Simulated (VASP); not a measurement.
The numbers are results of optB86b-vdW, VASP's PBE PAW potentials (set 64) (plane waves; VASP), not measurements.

VASP input:

**POSCAR**
```
SnTe
3.1781980
  0.0000000000   1.0000000834   1.0000000834
  1.0000000834   0.0000000000   1.0000000834
  1.0000000834   1.0000000834   0.0000000000
Sn Te
1 1
Cartesian
  0.0000000000   0.0000000000   0.0000000000
  1.0000000834   1.0000000834   1.0000000834
```

### INCAR
```
! general
SYSTEM    =  SnTe
PREC      =  Accurate
ENCUT     =  520
LREAL     =  .FALSE.
LASPH     =  .TRUE.

! electronic loop
EDIFF     =  1E-7
NELM      =  100
ALGO      =  Normal
LMAXMIX   =  4

! smearing
ISMEAR    =  -5

! functional
GGA       =  MK
LUSE_VDW  =  .TRUE.
AGGAC     =  0.0
PARAM1    =  0.1234
PARAM2    =  1.0

! ions
ISIF      =  2

! output
LWAVE     =  .FALSE.
LCHARG    =  .TRUE.
LORBIT    =  11
NEDOS     =  601
```

**KPOINTS**
```
Automatic mesh
0
Gamma
8 8 8
0 0 0
```

POTCAR, in this order: Sn_d Te (PBE.64 set). Program: vasp_std.

The run wrote:

OUTCAR:
```
 ion  position               nearest neighbor table
   1  0.000  0.000  0.000-   2 3.18   2 3.18   2 3.18   2 3.18   2 3.18   2 3.18
   2  0.500  0.500  0.500-   1 3.18   1 3.18   1 3.18   1 3.18   1 3.18   1 3.18
  LATTYP: Found a face centered cubic cell.
 ALAT       =     6.3563965300
 Subroutine PRICEL returns:
 Original cell was already a primitive cell.
 Subroutine GETGRP returns: Found 48 space group operations
The static configuration has the point symmetry O_h .
The dynamic configuration has the point symmetry O_h .
 Subroutine INISYM returns: Found 48 space group operations
 Subroutine IBZKPT returns following result:
 Found     29 irreducible k-points:

 Following reciprocal coordinates:
            Coordinates               Weight
  0.000000  0.000000  0.000000      1.000000
  0.125000  0.000000  0.000000      8.000000
  0.250000  0.000000  0.000000      8.000000
  0.375000  0.000000  0.000000      8.000000
  0.500000  0.000000  0.000000      4.000000
  0.125000  0.125000  0.000000      6.000000
  0.250000  0.125000  0.000000     24.000000
  0.375000  0.125000  0.000000     24.000000
  0.500000  0.125000  0.000000     24.000000
...
```

OSZICAR:
```
       N       E                     dE             d eps       ncg     rms          rms(c)
DAV:   1     0.126150482675E+03    0.12615E+03   -0.96808E+03   812   0.163E+03
DAV:   2     0.800821518422E+01   -0.11814E+03   -0.11657E+03   848   0.368E+02
DAV:   3    -0.239625337207E+01   -0.10404E+02   -0.10376E+02  1064   0.972E+01
DAV:   4    -0.267570345595E+01   -0.27945E+00   -0.27938E+00   928   0.174E+01
DAV:   5    -0.268690253097E+01   -0.11199E-01   -0.11199E-01  1168   0.338E+00    0.426E+00
DAV:   6    -0.262545983748E+01    0.61443E-01   -0.16376E-01   994   0.300E+00    0.267E+00
DAV:   7    -0.262790923534E+01   -0.24494E-02   -0.54730E-02  1004   0.129E+00    0.999E-01
DAV:   8    -0.262893867958E+01   -0.10294E-02   -0.11004E-02   886   0.865E-01    0.364E-01
DAV:   9    -0.262871222417E+01    0.22646E-03   -0.82563E-04   992   0.284E-01    0.118E-01
DAV:  10    -0.262882705846E+01   -0.11483E-03   -0.25999E-04   868   0.964E-02    0.197E-02
DAV:  11    -0.262882275298E+01    0.43055E-05   -0.49142E-05   948   0.530E-02    0.254E-03
DAV:  12    -0.262882308061E+01   -0.32763E-06   -0.35956E-06   968   0.145E-02    0.467E-03
DAV:  13    -0.262882293003E+01    0.15059E-06   -0.17384E-07   828   0.389E-03    0.351E-03
DAV:  14    -0.262882284570E+01    0.84323E-07   -0.14012E-07   634   0.185E-03
   1 F= -.26288228E+01 E0= -.26288228E+01  d E =0.000000E+00
```

### OUTCAR
```
------------------------ aborting loop because EDIFF is reached ----------------------------------------
  FORCE on cell =-STRESS in cart. coord.  units (eV):
  Direction    XX          YY          ZZ          XY          YZ          ZX
  --------------------------------------------------------------------------------------
  Total        0.0489887      0.0489887      0.0489887     -0.0000000     -0.0000000      0.0000000
  in kB        1.2224572      1.2224572      1.2224572     -0.0000000     -0.0000000      0.0000000
  external PRESSURE =       1.2224572 kB  Pullay stress =       0.0000000 kB
  volume of cell :       64.21
      direct lattice vectors                 reciprocal lattice vectors
     0.000000000  3.178198265  3.178198265    -0.157321840  0.157321840  0.157321840
     3.178198265  0.000000000  3.178198265     0.157321840 -0.157321840  0.157321840
     3.178198265  3.178198265  0.000000000     0.157321840  0.157321840 -0.157321840
 POSITION                                       TOTAL-FORCE (eV/Angst)
 -----------------------------------------------------------------------------------
      0.00000      0.00000      0.00000         0.000000     -0.000000      0.000000
      3.17820      3.17820      3.17820        -0.000000      0.000000      0.000000
 -----------------------------------------------------------------------------------
    total drift:                               -0.000000      0.000000      0.000000
  FREE ENERGIE OF THE ION-ELECTRON SYSTEM (eV)
  ---------------------------------------------------
  free  energy   TOTEN  =        -2.6288228457 eV

  energy  without entropy=       -2.6288228457  energy(sigma->0) =       -2.62882285

 total charge

# of ion       s       p       d       tot
------------------------------------------
    1        1.372   0.721   9.982  12.075
    2        1.383   1.965   0.027   3.375
--------------------------------------------------
tot          2.754   2.687  10.008  15.450
```
(Selected blocks of OUTCAR.)

For a metal the tetrahedron method with Blöchl corrections gives inexact stress and forces.

The compound is SnTe in the rock salt structure, which distorts at low temperature. It was relaxed first.
